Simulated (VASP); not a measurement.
OSZICAR of a VASP run on MoP (space group P-6m2):

OSZICAR:
```
       N       E                     dE             d eps       ncg     rms          rms(c)
DAV:   1     0.106538354847E+03    0.10654E+03   -0.87619E+03  4940   0.115E+03
DAV:   2    -0.176673198260E+02   -0.12421E+03   -0.12194E+03  5609   0.336E+02
DAV:   3    -0.207054182308E+02   -0.30381E+01   -0.30003E+01  6105   0.492E+01
DAV:   4    -0.207283824848E+02   -0.22964E-01   -0.22989E-01  5424   0.437E+00
DAV:   5    -0.207286131492E+02   -0.23066E-03   -0.23249E-03  6134   0.398E-01    0.240E+01
DAV:   6    -0.197804334788E+02    0.94818E+00   -0.46328E+00  5749   0.205E+01    0.557E+00
DAV:   7    -0.197348562941E+02    0.45577E-01   -0.22588E-01  5039   0.476E+00    0.442E+00
DAV:   8    -0.197189256443E+02    0.15931E-01   -0.37058E-02  5649   0.162E+00    0.490E-01
DAV:   9    -0.197187696506E+02    0.15599E-03   -0.88384E-04  5389   0.295E-01    0.199E-01
DAV:  10    -0.197187516742E+02    0.17976E-04   -0.18529E-04  5844   0.150E-01    0.231E-02
DAV:  11    -0.197187451439E+02    0.65303E-05   -0.12485E-05  5374   0.394E-02    0.124E-02
DAV:  12    -0.197187453016E+02   -0.15773E-06   -0.42041E-07  5626   0.535E-03    0.125E-03
DAV:  13    -0.197187454192E+02   -0.11758E-06   -0.16668E-08  2612   0.133E-03    0.612E-04
DAV:  14    -0.197187454068E+02    0.12416E-07   -0.30713E-09  2557   0.532E-04
   1 F= -.19718745E+02 E0= -.19718745E+02  d E =0.000000E+00
```

Which electronic solver shows in the log?

It is blocked Davidson (ALGO = Normal, or the opening steps of other solvers). The INCAR had ALGO = Normal.

Can the final energy be trusted as converged?

Self-consistency was reached. It stopped with EDIFF = 1E-7, NELM = 100 (LDA (Ceperley-Alder, Perdew-Zunger), plane waves, VASP's LDA PAW potentials (set 64)).

The structure comes from a computed database's MoP entry (P-6m2); how it stands against other phases isn't given here. It was relaxed first. The electron count is odd and the run is not spin-polarised, which forces a metal.
